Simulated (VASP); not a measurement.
# Mg15ZnO16 in VASP: single point with PBEsol

Aim: the single point of Mg15ZnO16 with PBEsol.

Everything below comes from runs of VASP 6.6.1. Logs are shortened: lines on timing, memory, paths and dates and some standing lists are left out, and cuts for length are marked.

## Step 1: The cell of the first run

The typed cell holds 64 atoms: a = 8.435 Å, b = 8.435 Å, c = 8.435 Å, α = 90.00°, β = 90.00°, γ = 90.00°.

## Step 2: Single point, PBEsol

Input file INCAR:

```
SYSTEM = Mg15ZnO16
  PREC = Accurate
  ENCUT = 520
  EDIFF = 1E-6
  ISMEAR = -1
  SIGMA = 0.05
  LREAL = Auto
  LASPH = .True.
  NELM = 60
  ALGO = Normal
  ISIF = 2
  LWAVE = .False.
  LCHARG = .True.
  GGA = PS
  LELF = .True.
  LVHAR = .True.
  NBANDS = 176
  ISYM = 0
```

Input file KPOINTS:

```
Automatic mesh
0
Gamma
  1 1 1
  0.25 0.25 0.25
```

Input file POSCAR:

```
Mg15ZnO16
1.0
    8.4348868096      0.0000000000      0.0000000000
    0.0000000000      8.4348868096      0.0000000000
    0.0000000000      0.0000000000      8.4348868096
O Mg Zn
32 30 2
Direct
    0.2500970000      0.0030250000      0.0004690000
    0.2500350000      0.0003990000      0.4999730000
    0.2499610000      0.4971730000      0.0003360000
    0.2500850000      0.4998160000      0.4999690000
    0.7504520000      0.0003680000      0.0003530000
    0.7504950000      0.0003610000      0.4999530000
    0.7504540000      0.4997970000      0.0003790000
    0.7504780000      0.4998280000      0.4999260000
    0.0000390000      0.2500140000      0.9975410000
    0.0003060000      0.2501560000      0.5028130000
    0.9976390000      0.7500210000      0.9999620000
    0.0001740000      0.7501100000      0.5002200000
    0.5003300000      0.2501210000      0.0000850000
    0.5003330000      0.2501010000      0.5002740000
    0.5029030000      0.7501530000      0.0002020000
    0.5003780000      0.7501060000      0.5002290000
    0.0004410000      0.9971850000      0.2498670000
    0.0004700000      0.9997880000      0.7503650000
    0.0005570000      0.5030200000      0.2499910000
    0.0004350000      0.5003570000      0.7503660000
    0.5000720000      0.9998260000      0.2499870000
    0.5000250000      0.9998350000      0.7503710000
    0.5000710000      0.5003980000      0.2499590000
    0.5000540000      0.5003630000      0.7503950000
    0.2528830000      0.2501720000      0.2503800000
    0.2503490000      0.2500770000      0.7501000000
    0.2504810000      0.7501720000      0.2527780000
    0.2502080000      0.7500250000      0.7475170000
    0.7476170000      0.2500470000      0.2501150000
    0.7501470000      0.2500820000      0.7501020000
    0.7501940000      0.7500840000      0.2502450000
    0.7501870000      0.7500880000      0.7500620000
    0.0004340000      0.0000770000      0.0003360000
    0.0003400000      0.0002230000      0.4999550000
    0.0004140000      0.5000770000      0.0003430000
    0.0003550000      0.4999800000      0.4999660000
    0.5000550000      0.9999860000      0.0002770000
    0.5002020000      0.0001090000      0.5000990000
    0.5000650000      0.5002150000      0.0002490000
    0.5002040000      0.5000960000      0.5000990000
    0.2500850000      0.2501160000      0.0003300000
    0.2500720000      0.2501190000      0.4999840000
    0.2502090000      0.7501100000      0.5001010000
    0.7504190000      0.2500690000      0.0003410000
    0.7504570000      0.2500860000      0.4999790000
    0.7503280000      0.7500860000      0.0002240000
    0.7503500000      0.7501010000      0.5000840000
    0.2500730000      0.0001310000      0.2499810000
    0.2501920000      0.9999820000      0.7503680000
    0.2500950000      0.5001120000      0.2499860000
    0.2501640000      0.5002020000      0.7503540000
    0.7504540000      0.0001980000      0.2500640000
    0.7503260000      0.0000880000      0.7502400000
    0.7504600000      0.4999770000      0.2501030000
    0.7503330000      0.5000890000      0.7502390000
    0.0003150000      0.2500840000      0.7502350000
    0.0004700000      0.7500970000      0.2499670000
    0.0004380000      0.7500800000      0.7503210000
    0.5002070000      0.2501100000      0.2501080000
    0.5001810000      0.2500930000      0.7502390000
    0.5001120000      0.7501310000      0.2500160000
    0.5000650000      0.7500890000      0.7503700000
    0.2501780000      0.7500880000      0.0002700000
    0.0003730000      0.2501050000      0.2500470000
```

Potentials or basis: VASP PAW PBE potentials, release 64 (O, Mg, Zn).

Started as:

```sh
$ cat potpaw_PBE.64/O/POTCAR potpaw_PBE.64/Mg/POTCAR potpaw_PBE.64/Zn/POTCAR > POTCAR
$ mpirun -np 1 vasp_std > vasp.out
```

OUTCAR:

```text
SYSTEM = Mg15ZnO16
   PREC = Accurate
   ENCUT = 520
   EDIFF = 1E-6
   ISMEAR = -1
   LREAL = Auto
   LASPH = .True.
   NELM = 60
   ISIF = 2
   GGA = PS
   ISYM = 0

 ion  position               nearest neighbor table
   1  0.250  0.003  0.000-  41 2.08  48 2.10  33 2.11  37 2.11  49 2.11  63 2.13
   2  0.250  0.000  0.500-  34 2.11  42 2.11  48 2.11  38 2.11  43 2.11  49 2.11
   3  0.250  0.497  0.000-  41 2.08  35 2.11  50 2.11  51 2.11  39 2.11  63 2.13
   4  0.250  0.500  0.500-  42 2.11  36 2.11  50 2.11  40 2.11  43 2.11  51 2.11
   5  0.750  0.000  0.000-  44 2.11  52 2.11  33 2.11  53 2.11  46 2.11  37 2.11
   6  0.750  0.000  0.500-  45 2.11  34 2.11  52 2.11  47 2.11  53 2.11  38 2.11
[... 67 lines left out ...]
                            44 2.98  58 2.98  47 2.98  60 2.98  33 2.98  45 2.98  62 2.98  38 2.98
  54  0.750  0.500  0.250-   7 2.11   8 2.11  29 2.11  31 2.11  19 2.11  23 2.11  44 2.98  35 2.98
                            36 2.98  45 2.98  64 2.98  46 2.98  47 2.98  59 2.98  57 2.98  39 2.98
  55  0.750  0.500  0.750-  32 2.11  30 2.11  20 2.11   7 2.11  24 2.11   8 2.11  46 2.98  56 2.98
                            58 2.98  44 2.98  60 2.98  47 2.98  35 2.98  45 2.98  62 2.98  40 2.98
  56  0.000  0.250  0.750-   9 2.09  10 2.09  26 2.11  30 2.11  20 2.11  18 2.11  41 2.98  51 2.98
                            49 2.98  53 2.98  55 2.98  44 2.98  42 2.98  35 2.98  33 2.98  45 2.98
  57  0.000  0.750  0.250-  19 2.08  17 2.08  11 2.11  27 2.11  12 2.11  31 2.11  63 2.98  50 2.98
                            33 2.98  48 2.98  35 2.98  43 2.98  46 2.98  34 2.98  36 2.98  52 2.98
  58  0.000  0.750  0.750-  11 2.11  18 2.11  20 2.11  28 2.11  12 2.11  32 2.11  51 2.98  49 2.98
                            63 2.98  43 2.98  33 2.98  46 2.98  35 2.98  55 2.98  53 2.98  47 2.98
  59  0.500  0.250  0.250-  25 2.09  29 2.09  13 2.11  14 2.11  21 2.11  23 2.11  41 2.98  37 2.98
                            39 2.98  40 2.98  44 2.98  38 2.98  42 2.98  48 2.98  50 2.98  54 2.98
  60  0.500  0.250  0.750-  26 2.11  13 2.11  14 2.11  30 2.11  22 2.11  24 2.11  49 2.98  38 2.98
                            51 2.98  39 2.98  40 2.98  37 2.98  55 2.98  53 2.98  41 2.98  44 2.98
  61  0.500  0.750  0.250-  27 2.11  21 2.11  23 2.11  15 2.11  31 2.11  16 2.11  37 2.98  63 2.98
                            39 2.98  43 2.98  46 2.98  50 2.98  48 2.98  38 2.98  40 2.98  47 2.98
  62  0.500  0.750  0.750-  24 2.11  22 2.11  15 2.11  28 2.11  32 2.11  16 2.11  39 2.98  49 2.98
                            63 2.98  51 2.98  37 2.98  46 2.98  43 2.98  53 2.98  40 2.98  55 2.98
  63  0.250  0.750  0.000-  27 2.13  11 2.13  15 2.13  28 2.13   3 2.13   1 2.13  57 2.98  61 2.98
                            58 2.98  50 2.98  33 2.98  48 2.98  39 2.98  37 2.98  35 2.98  62 2.98
  64  0.000  0.250  0.250-   9 2.13  25 2.13  29 2.13  10 2.13  19 2.13  17 2.13  41 2.98  42 2.98
                            44 2.98  48 2.98  35 2.98  50 2.98  33 2.98  54 2.98  34 2.98  36 2.98

IMPORTANT INFORMATION: All symmetrisations will be switched off!
NOSYMM: (Re-)initialisation of all symmetry stuff for point group C_1.

----------------------------------------------------------------------------------------

                                     Primitive cell

  volume of cell :     600.1196

  direct lattice vectors                    reciprocal lattice vectors
     8.434886810  0.000000000  0.000000000     0.118555236  0.000000000  0.000000000
     0.000000000  8.434886810  0.000000000     0.000000000  0.118555236  0.000000000
     0.000000000  0.000000000  8.434886810     0.000000000  0.000000000  0.118555236

  length of vectors
     8.434886810  8.434886810  8.434886810     0.118555236  0.118555236  0.118555236

  position of ions in fractional coordinates (direct lattice)
     0.250097000  0.003025000  0.000469000
     0.250035000  0.000399000  0.499973000
     0.249961000  0.497173000  0.000336000
     0.250085000  0.499816000  0.499969000
     0.750452000  0.000368000  0.000353000
     0.750495000  0.000361000  0.499953000
[... 56 lines left out ...]
     0.250178000  0.750088000  0.000270000
     0.000373000  0.250105000  0.250047000

  ion indices of the primitive-cell ions
   primitive index   ion index
                 1           1
                 2           2
                 3           3
                 4           4
                 5           5
                 6           6
[... 56 lines left out ...]
                63          63
                64          64

----------------------------------------------------------------------------------------

 KPOINTS: Automatic mesh

Automatic generation of k-mesh.
 Grid dimensions read from file:
 generate k-points for:    1    1    1

 Generating k-lattice:

  Cartesian coordinates                     Fractional coordinates (reciprocal lattice)
     0.118555236  0.000000000  0.000000000     1.000000000  0.000000000  0.000000000
     0.000000000  0.118555236  0.000000000     0.000000000  1.000000000  0.000000000
     0.000000000  0.000000000  0.118555236     0.000000000  0.000000000  1.000000000

  Length of vectors
     0.118555236  0.118555236  0.118555236

  Shift w.r.t. Gamma in fractional coordinates (k-lattice)
     0.250000000  0.250000000  0.250000000

 Subroutine IBZKPT returns following result:
 ===========================================

 Found      4 irreducible k-points:

 Following reciprocal coordinates:
            Coordinates               Weight
  0.250000  0.250000  0.250000      2.000000
 -0.250000  0.250000  0.250000      2.000000
 -0.250000 -0.250000  0.250000      2.000000
  0.250000 -0.250000  0.250000      2.000000
   k-points           NKPTS =      4   k-points in BZ     NKDIM =      4   number of bands    NBANDS=    176
   number of dos      NEDOS =    301   number of ions     NIONS =     64
   total plane-waves  NPLWV = 262144
   dimension x,y,z NGX =    64 NGY =   64 NGZ =   64
   dimension x,y,z NGXF=   128 NGYF=  128 NGZF=  128
   ions per type =              32  30   2
   NGX,Y,Z   is equivalent  to a cutoff of  12.61, 12.61, 12.61 a.u.
   NGXF,Y,Z  is equivalent  to a cutoff of  25.23, 25.23, 25.23 a.u.
 SYSTEM =  Mg15ZnO16
   PREC   = accura    normal or accurate (medium, high low for compatibility)
   ISTART =      0    job   : 0-new  1-cont  2-samecut
   ICHARG =      2    charge: 1-file 2-atom 10-const
   ISPIN  =      1    spin polarized calculation?
   LNONCOLLINEAR =      F non collinear calculations
   LSORBIT =      F    spin-orbit coupling
   LASPH  =      T    aspherical Exc in radial PAW
   ENCUT  =  520.0 eV  38.22 Ry    6.18 a.u.  15.68 15.68 15.68*2*pi/ulx,y,z
   NELM   =     60;   NELMIN=  2; NELMDL= -5     # of ELM steps
   EDIFF  = 0.1E-05   stopping-criterion for ELM
   LREAL  =      T    real-space projection
   EDIFFG = 0.1E-04   stopping-criterion for IOM
   NSW    =      0    number of steps for IOM
   IBRION =     -1    ionic relax: 0-MD 1-quasi-New 2-CG
   NFREE  =      0    steps in history (QN), initial steepest desc. (CG)
   ISIF   =      2    stress and relaxation
   ISYM   =      0    0-nonsym 1-usesym 2-fastsym
   POTIM  = 0.5000    time-step for ionic-motion
   TEBEG  =    0.0;   TEEND  =   0.0 temperature during run
   PSTRESS=    0.0 pullay stress
   NELECT =     276.0000    total number of electrons
   NUPDOWN=      -1.0000    fix difference up-down
   EMIN   =  10.00;   EMAX   =-10.00  energy-range for DOS
   EFERMI =   0.00;   METHOD = LEGACY
   ISMEAR =    -1;   SIGMA  =   0.05  broadening in eV -4-tet -1-fermi 0-gaus
   EFERMI_NEDOS =   21; number of points for ismear=-14 and -15
   IALGO  =     38    algorithm
   IMIX   =      4    mixing-type and parameters
     AMIX     =   0.40;   BMIX     =  1.00
     AMIX_MAG =   1.60;   BMIX_MAG =  1.00
  volume/ion in A,a.u.               =       9.38        63.28
  Fermi-wavevector in a.u.,A,eV,Ry     =   1.263665  2.387980 21.726450  1.596849
  Thomas-Fermi vector in A             =   2.397010
   LORBIT       =      0    0 simple, 1 ext, 2 COOP (PROOUT), +10 PAW based schemes
   GGA     = PS    functional components
   LHFCALC =     F    Hartree Fock is set to
   AEXX    =    0.0000 exact exchange contribution
   IVDW    =     0    specifies the selected vdW correction
   LEPSILON=     F    determine dielectric tensor
   LRPA    =     F    only Hartree local field effects (RPA)
 non-spin polarized calculation
  energy-cutoff  :      520.00
  volume of cell :      600.12
 maximum number of plane-waves:     16158
 NGX is ok and might be reduce to    64
   NGX = 31   NGY = 31   NGZ = 31

 number of electron     275.9999950 magnetization

 Free energy of the ion-electron system (eV)
  ---------------------------------------------------
  ext. energy  EPLUGINS =         0.00000000
  ---------------------------------------------------
  free energy    TOTEN  =      -394.46456978 eV

  energy without entropy =     -394.46456978  energy(sigma->0) =     -394.46456978

 E-fermi :   4.3362     XC(G=0): -11.3861

 val. band max:        3.0290984637   @ k =   0.2500   0.2500   0.2500
 cond. band min:       8.1727449899   @ k =   0.2500  -0.2500   0.2500
 fundamental gap:      5.1436465262
 Fermi energy:         4.3361784461

 k-point     1 :       0.2500    0.2500    0.2500
  band No.  band energies     occupation
      1     -14.1009      2.00000
      2     -13.7307      2.00000
      3     -13.7018      2.00000
      4     -13.6842      2.00000
      5     -13.4070      2.00000
      6     -13.3890      2.00000
[... 601 lines left out ...]
    149      11.2978      0.00000
    150      11.3308      0.00000
 [bands above 150 left out]

------------------------ aborting loop because EDIFF is reached ----------------------------------------

  FORCE on cell =-STRESS in cart. coord.  units (eV):
  Direction    XX          YY          ZZ          XY          YZ          ZX
  --------------------------------------------------------------------------------------
  -------------------------------------------------------------------------------------
  Total       -1.5416612     -1.4877696     -1.5433840      0.0050171      0.0034010      0.0058367
  in kB       -4.1158709     -3.9719930     -4.1204703      0.0133945      0.0090798      0.0155826
  external PRESSURE =      -4.0694448 kB  Pullay stress =       0.0000000 kB

 VOLUME and BASIS-vectors are now :
 -----------------------------------------------------------------------------
  energy-cutoff  :      520.00
  volume of cell :      600.12
      direct lattice vectors                 reciprocal lattice vectors
     8.434886810  0.000000000  0.000000000     0.118555236  0.000000000  0.000000000
     0.000000000  8.434886810  0.000000000     0.000000000  0.118555236  0.000000000
     0.000000000  0.000000000  8.434886810     0.000000000  0.000000000  0.118555236

 POSITION                                       TOTAL-FORCE (eV/Angst)
 -----------------------------------------------------------------------------------
      2.10954      0.02552      0.00396        -0.005547      0.041578     -0.007177
      2.10902      0.00337      4.21722         0.000860     -0.003034     -0.001542
      2.10839      4.19360      0.00283         0.006583     -0.042909      0.004494
      2.10944      4.21589      4.21718        -0.001339      0.002065      0.000166
      6.32998      0.00310      0.00298         0.003789      0.004275      0.003499
      6.33034      0.00304      4.21705         0.002691      0.002070     -0.000724
[... 56 lines left out ...]
      2.11022      6.32691      0.00228         0.000882      0.000948      0.000483
      0.00315      2.10961      2.10912        -0.000266      0.000515      0.001776
 -----------------------------------------------------------------------------------
    total drift:                               -0.011137     -0.000415     -0.006518

  FREE ENERGIE OF THE ION-ELECTRON SYSTEM (eV)
  ---------------------------------------------------
  free  energy   TOTEN  =      -394.4645697806 eV

  energy  without entropy=     -394.4645697806  energy(sigma->0) =     -394.46456978
```

It took 34 min on 1 thread of AMD EPYC 7R13, shared host; peak memory 0.73 GiB.

What came out:

| Quantity | Value |
| --- | --- |
| Free energy | -394.4646 eV |
| Pressure | -0.4 GPa |
| Largest force | 0.049 eV/Å |
| Band gap on the k mesh | 5.14 eV |

Forces in eV/Å, atoms in the order of the input:
```
O   -0.006  0.042 -0.007
O    0.001 -0.003 -0.002
O    0.007 -0.043  0.004
O   -0.001  0.002  0.000
O    0.004  0.004  0.003
O    0.003  0.002 -0.001
O    0.004 -0.002  0.003
O    0.000  0.000  0.001
O    0.008  0.006 -0.048
O   -0.009 -0.006  0.042
O   -0.047  0.006  0.006
O   -0.001 -0.002  0.001
O   -0.001 -0.003 -0.001
O   -0.005 -0.001 -0.002
O    0.042 -0.006 -0.008
O   -0.004 -0.001 -0.003
O    0.004 -0.043  0.006
O    0.004 -0.001  0.004
O   -0.006  0.041 -0.005
O    0.004  0.005  0.003
O   -0.001  0.002  0.000
O    0.000  0.001 -0.002
O   -0.002 -0.003  0.000
O   -0.001  0.001  0.002
O    0.045 -0.006 -0.009
O   -0.003  0.000 -0.003
O   -0.008 -0.006  0.046
O    0.010  0.007 -0.044
O   -0.045  0.005  0.009
O   -0.001 -0.001  0.000
O   -0.003  0.000 -0.001
O    0.000 -0.001 -0.001
Mg  -0.001 -0.001 -0.002
Mg   0.000 -0.001  0.001
Mg  -0.001 -0.001 -0.001
Mg   0.000  0.002  0.001
Mg   0.002  0.001 -0.001
Mg   0.000  0.000  0.001
Mg   0.000  0.000  0.000
Mg   0.000  0.001  0.001
Mg  -0.001 -0.001  0.003
Mg   0.003  0.000  0.004
Mg   0.000  0.000  0.000
Mg  -0.002  0.001 -0.002
Mg   0.000  0.001 -0.001
Mg   0.000  0.000  0.001
Mg   0.000  0.000  0.000
Mg   0.003  0.000  0.002
Mg  -0.001  0.000  0.000
Mg   0.002  0.002  0.001
Mg   0.000 -0.001 -0.001
Mg   0.000 -0.001  0.001
Mg   0.000 -0.001  0.000
Mg   0.001  0.001 -0.001
Mg   0.000  0.000 -0.001
Mg   0.001  0.000 -0.001
Mg  -0.001  0.000  0.000
Mg  -0.002 -0.001 -0.002
Mg   0.001  0.000  0.000
Mg   0.000  0.001  0.001
Mg   0.002 -0.001  0.000
Mg   0.001  0.000 -0.001
Zn   0.001  0.001  0.000
Zn   0.000  0.001  0.002
```

Levels at points of the mesh, in eV from the valence-band top:
```
           k point  band 134  band 135  band 136  band 137  band 138  band 139  band 140  band 141  band 142  band 143
(0.25, 0.25, 0.25)     -0.24     -0.09     -0.07     -0.02      0.00      5.14      6.27      6.72      7.04      7.43
```

Caveat: the k points lie up to 0.74 Å⁻¹ apart; the PAW data sets were made with another functional, which shifts forces and pressure a little; a shifted mesh leaves out Γ, where band edges can lie. A k mesh can miss the band edges.
